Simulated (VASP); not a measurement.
LiF (rock salt) is relaxed at rising pressure, each step from the one before. Symmetry mostly holds the structure type, and other phases were not tried. The mesh follows the cell, and a change of mesh leaves a small step in the series.

```cif
data_F4Li4
_chemical_formula_sum 'Li4 F4'
_space_group_name_H-M_alt 'Fm-3m'
_space_group_IT_number 225
_space_group_name_Hall '-F 4 2 3'
_cell_length_a 4.00409
_cell_length_b 4.00409
_cell_length_c 4.00409
_cell_angle_alpha 90.000
_cell_angle_beta 90.000
_cell_angle_gamma 90.000
loop_
_atom_site_label
_atom_site_type_symbol
_atom_site_symmetry_multiplicity
_atom_site_Wyckoff_symbol
_atom_site_fract_x
_atom_site_fract_y
_atom_site_fract_z
_atom_site_occupancy
Li1 Li 4 a 0.00000 0.00000 0.00000 1
F1 F 4 b 0.50000 0.50000 0.50000 1
```
(The calculation used a cell of 2 atoms; values per cell refer to that cell.)

Level of theory: PBEsol GGA, VASP's PBE PAW potentials (set 64) (plane waves; VASP 6.6.1). Run with 620 eV cut-off, 11×11×11 Γ-centred mesh, Gaussian smearing of 0.050 eV, potentials Li_sv F.

```tsv
P (GPa)	V (Å³/atom)	H − H(0) (eV/atom)	space group	k-mesh
0	8.02	0.000	Fm-3m	11×11×11
5	7.54	0.244	Fm-3m	12×12×12
10	7.18	0.476	Fm-3m	12×12×12
20	6.66	0.911	Fm-3m	12×12×12
30	___	___	Fm-3m	12×12×12
45	___	___	Fm-3m	12×12×12
```

Task: Complete the blanks.

Result: 
- 30, V (Å³/atom): 6.27
- 30, H − H(0) (eV/atom): 1.317
- 45, V (Å³/atom): 5.86
- 45, H − H(0) (eV/atom): 1.888

Pressures at which the relaxation failed are left out.

The compound is LiF in the rock salt structure.
